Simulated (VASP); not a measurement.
These are PBE GGA, VASP's PBE PAW potentials (set 64) (plane waves; VASP) values and carry that method's errors.

The input files of a VASP run:

### INCAR
```
# general
SYSTEM =HfS2
PREC   =Accurate
ENCUT  =500
LREAL  =.FALSE.
LASPH  =.TRUE.   # aspherical one-centre terms

# electronic loop
EDIFF  =1E-6
NELM   =100
ALGO   =Normal
LMAXMIX=6   # l cut-off of mixed one-centre charges

# smearing
ISMEAR =0   # Gaussian
SIGMA  =0.05   # width (eV)

# functional
GGA    =PE

# ions
IBRION =2   # conjugate gradients
NSW    =40   # most ionic steps
ISIF   =3   # ions, shape and volume
EDIFFG =-0.02
PSTRESS=100

# output
LWAVE  =.FALSE.
LCHARG =.FALSE.
```

File POSCAR:
```
HfS2
1
    1.7466462449    -3.0252792886    -0.0000000000
    1.7466462449     3.0252792886     0.0000000000
   -0.0000000000    -0.0000000000     5.4512873465
Hf S
1 2
Direct
  0.0000000000   0.0000000000   0.0000000000
  0.3333330000   0.6666670000   0.2715413509
  0.6666670000   0.3333330000   0.7284586491
```

File KPOINTS:
```
Automatic mesh
0
Gamma
7 7 4
0 0 0
```

POTCAR, in this order: Hf_pv S (PBE.64 set). Program: vasp_std.

What VASP printed:

**OSZICAR**
```
       N       E                     dE             d eps       ncg     rms          rms(c)
DAV:   1     0.875731784660E+02    0.87573E+02   -0.10819E+04   840   0.128E+03
DAV:   2    -0.194884825472E+02   -0.10706E+03   -0.10407E+03  1092   0.256E+02
DAV:   3    -0.240792704849E+02   -0.45908E+01   -0.45844E+01  1120   0.481E+01
DAV:   4    -0.241334071256E+02   -0.54137E-01   -0.54123E-01  1129   0.593E+00
DAV:   5    -0.241343231092E+02   -0.91598E-03   -0.91593E-03  1185   0.715E-01    0.560E+01
DAV:   6    -0.226981460911E+02    0.14362E+01   -0.48301E+00  1001   0.112E+01    0.402E+01
DAV:   7    -0.226545145474E+02    0.43632E-01   -0.17442E+00  1155   0.848E+00    0.327E+00
DAV:   8    -0.225995149503E+02    0.55000E-01   -0.24505E-01  1015   0.339E+00    0.200E+00
DAV:   9    -0.225946782846E+02    0.48367E-02   -0.41350E-02  1183   0.124E+00    0.622E-01
DAV:  10    -0.225948410837E+02   -0.16280E-03   -0.25872E-03  1071   0.335E-01    0.308E-01
DAV:  11    -0.225949487295E+02   -0.10765E-03   -0.80171E-04  1141   0.180E-01    0.412E-01
DAV:  12    -0.225948749342E+02    0.73795E-04   -0.28341E-04  1085   0.101E-01    0.733E-02
DAV:  13    -0.225948754854E+02   -0.55119E-06   -0.16845E-05  1184   0.285E-02    0.604E-03
DAV:  14    -0.225948755747E+02   -0.89339E-07   -0.85994E-07   777   0.695E-03
   1 F= -.18999130E+02 E0= -.18999130E+02  d E =-.189991E+02
       N       E                     dE             d eps       ncg     rms          rms(c)
DAV:   1    -0.225992310589E+02   -0.43556E-02   -0.31838E-01   847   0.408E+00    0.467E-01
DAV:   2    -0.225948974701E+02    0.43336E-02   -0.17380E-02  1174   0.855E-01    0.245E-01
DAV:   3    -0.225943931730E+02    0.50430E-03   -0.12975E-03  1120   0.235E-01    0.151E-01
DAV:   4    -0.225942330032E+02    0.16017E-03   -0.18738E-04  1134   0.883E-02    0.800E-02
DAV:   5    -0.225941956945E+02    0.37309E-04   -0.78991E-05  1092   0.601E-02    0.288E-02
DAV:   6    -0.225941973643E+02   -0.16699E-05   -0.68293E-06  1113   0.187E-02    0.122E-02
DAV:   7    -0.225941978005E+02   -0.43617E-06   -0.64187E-07   686   0.547E-03
   2 F= -.19001730E+02 E0= -.19001730E+02  d E =-.259972E-02
       N       E                     dE             d eps       ncg     rms          rms(c)
DAV:   1    -0.225938260707E+02    0.37129E-03   -0.46728E-02   854   0.156E+00    0.178E-01
DAV:   2    -0.225931913461E+02    0.63472E-03   -0.25509E-03  1167   0.326E-01    0.948E-02
DAV:   3    -0.225931169190E+02    0.74427E-04   -0.18637E-04  1092   0.886E-02    0.571E-02
DAV:   4    -0.225930932365E+02    0.23682E-04   -0.27898E-05  1127   0.339E-02    0.305E-02
DAV:   5    -0.225930880613E+02    0.51751E-05   -0.11264E-05  1078   0.228E-02    0.112E-02
DAV:   6    -0.225930884209E+02   -0.35958E-06   -0.86747E-07   602   0.710E-03
   3 F= -.19001933E+02 E0= -.19001933E+02  d E =-.280280E-02
       N       E                     dE             d eps       ncg     rms          rms(c)
DAV:   1    -0.226055037184E+02   -0.12416E-01   -0.59273E-02   854   0.170E+00    0.750E-01
DAV:   2    -0.226049193008E+02    0.58442E-03   -0.41887E-03  1078   0.452E-01    0.231E-01
DAV:   3    -0.226047126417E+02    0.20666E-03   -0.32316E-04  1022   0.129E-01    0.961E-02
DAV:   4    -0.226046803966E+02    0.32245E-04   -0.10198E-04  1106   0.751E-02    0.692E-02
DAV:   5    -0.226046794139E+02    0.98274E-06   -0.33426E-06  1057   0.142E-02
   4 F= -.19001863E+02 E0= -.19001863E+02  d E =0.701538E-04
       N       E                     dE             d eps       ncg     rms          rms(c)
DAV:   1    -0.225987452108E+02    0.59352E-02   -0.17824E-02   840   0.929E-01    0.423E-01
DAV:   2    -0.225985582805E+02    0.18693E-03   -0.12789E-03  1078   0.249E-01    0.134E-01
DAV:   3    -0.225984962757E+02    0.62005E-04   -0.10384E-04  1008   0.726E-02    0.551E-02
DAV:   4    -0.225984899995E+02    0.62763E-05   -0.30347E-05  1113   0.410E-02    0.393E-02
DAV:   5    -0.225984904185E+02   -0.41897E-06   -0.93709E-07   686   0.776E-03
   5 F= -.19002072E+02 E0= -.19002072E+02  d E =-.138644E-03
       N       E                     dE             d eps       ncg     rms          rms(c)
DAV:   1    -0.225939187655E+02    0.45712E-02   -0.12325E-02   847   0.695E-01    0.103E-01
DAV:   2    -0.225938558526E+02    0.62913E-04   -0.59787E-04   882   0.183E-01    0.773E-02
DAV:   3    -0.225938319611E+02    0.23891E-04   -0.26545E-05  1106   0.387E-02    0.386E-02
DAV:   4    -0.225938176139E+02    0.14347E-04   -0.34203E-05   994   0.398E-02    0.121E-02
DAV:   5    -0.225938179519E+02   -0.33791E-06   -0.16355E-06   771   0.106E-02
   6 F= -.19002189E+02 E0= -.19002189E+02  d E =-.117651E-03
```

OUTCAR:
```
------------------------ aborting loop because EDIFF is reached ----------------------------------------
  FORCE on cell =-STRESS in cart. coord.  units (eV):
  Direction    XX          YY          ZZ          XY          YZ          ZX
  --------------------------------------------------------------------------------------
  Total        3.5622463      3.5622438      3.5580552     -0.0000000     -0.0000000      0.0000000
  in kB       99.1819241     99.1818545     99.0652342     -0.0000000     -0.0000000      0.0000000
  external PRESSURE =      -0.8569957 kB  Pullay stress =     100.0000000 kB
  volume of cell :       57.54
      direct lattice vectors                 reciprocal lattice vectors
     1.754695324 -3.039220387 -0.000000000     0.284949753 -0.164515875 -0.000000000
     1.754695324  3.039220387  0.000000000     0.284949753  0.164515875  0.000000000
     0.000000000 -0.000000000  5.395206712     0.000000000 -0.000000000  0.185349710
  FREE ENERGIE OF THE ION-ELECTRON SYSTEM (eV)
  ---------------------------------------------------
  free  energy   TOTEN  =       -22.5938179519 eV

  energy  without entropy=      -22.5938179321  energy(sigma->0) =      -22.59381794
  enthalpy is  TOTEN    =       -19.0021894048 eV   P V=        3.5916285470

 reached required accuracy - stopping structural energy minimisation
```
(Selected blocks of OUTCAR.)

**CONTCAR**
```
HfS2
   1.00000000000000
     1.7546953242004546   -3.0392203871803773   -0.0000000000000000
     1.7546953242004546    3.0392203871803773    0.0000000000000000
     0.0000000000000000   -0.0000000000000000    5.3952067117469387
  Hf              S
     1     2
Direct
     0.0000000000000000    0.0000000000000000    0.0000000000000000
     0.3333330000000032    0.6666669999999968    0.2719773505118242
     0.6666669999999968    0.3333330000000032    0.7280226494881759
```

Without a dispersion term in the relaxation, distances and binding between the weakly bound layers, chains or molecules are unreliable, and so is what depends on them.

The compound is HfS2 in the 1T layered structure. This run relaxes it under an external pressure of 10 GPa. Symmetry was kept, so distortions that lower it aren't found.
